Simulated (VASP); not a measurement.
Method: PBE GGA, VASP's PBE PAW potentials (set 64) (plane waves; VASP).

The input files of a VASP run:

**INCAR**
```
# general
SYSTEM   =  SrF2
PREC     =  Normal
ENCUT    =  450
LREAL    =  .False.
LASPH    =  .True.

# electronic loop
EDIFF    =  1E-5   # SCF stop (eV)
NELM     =  100
NELMIN   =  4
ALGO     =  Fast   # Davidson, then RMM-DIIS
LMAXMIX  =  4   # l cut-off of mixed one-centre charges

# smearing
ISMEAR   =  0   # Gaussian
SIGMA    =  0.05   # width (eV)

# functional
GGA      =  PE   # PBE

# ions
IBRION   =  2   # conjugate gradients
NSW      =  20   # most ionic steps
ISIF     =  2
EDIFFG   =  -0.03

# output
LWAVE    =  .False.
LCHARG   =  .False.
```

KPOINTS:
```
Automatic mesh
0
Gamma
9 9 9
0 0 0
```

POSCAR:
```
SrF2
1
   -0.0000000000     2.9336871873     2.9336871873
    2.9336871873    -0.0000000000     2.9336871873
    2.9336871873     2.9336871873    -0.0000000000
Sr F
1 2
Direct
  0.0000000000   0.0000000000   0.0000000000
  0.2500000000   0.2500000000   0.2500000000
  0.7500000000   0.7500000000   0.7500000000
```

POTCAR, in this order: Sr_sv F (PBE.64 set). Program: vasp_std.

At this cut-off the stress carries a Pulay error, which pulls relaxed volumes low.

Q: What does the run give for the energy per atom (σ→0), pressure?

A: 
energy per atom (σ→0): -5.694 eV/atom
pressure: -1.98 GPa

OSZICAR:
```
...
RMM:  11    -0.170802129129E+02   -0.88268E-03   -0.71453E-03  1397   0.315E-01    0.104E-01
RMM:  12    -0.170804801962E+02   -0.26728E-03   -0.24314E-03  1303   0.163E-01    0.981E-02
RMM:  13    -0.170806159875E+02   -0.13579E-03   -0.11379E-03  1275   0.123E-01    0.572E-02
RMM:  14    -0.170806467156E+02   -0.30728E-04   -0.60647E-04  1287   0.149E-01    0.324E-02
RMM:  15    -0.170806714835E+02   -0.24768E-04   -0.30485E-04  1046   0.647E-02    0.209E-02
RMM:  16    -0.170806832368E+02   -0.11753E-04   -0.11794E-04   830   0.342E-02    0.131E-02
RMM:  17    -0.170806886910E+02   -0.54542E-05   -0.55266E-05   706   0.247E-02
   1 F= -.17080689E+02 E0= -.17080689E+02  d E =-.170807E+02
```

The compound is SrF2 in the fluorite structure. It was relaxed first.
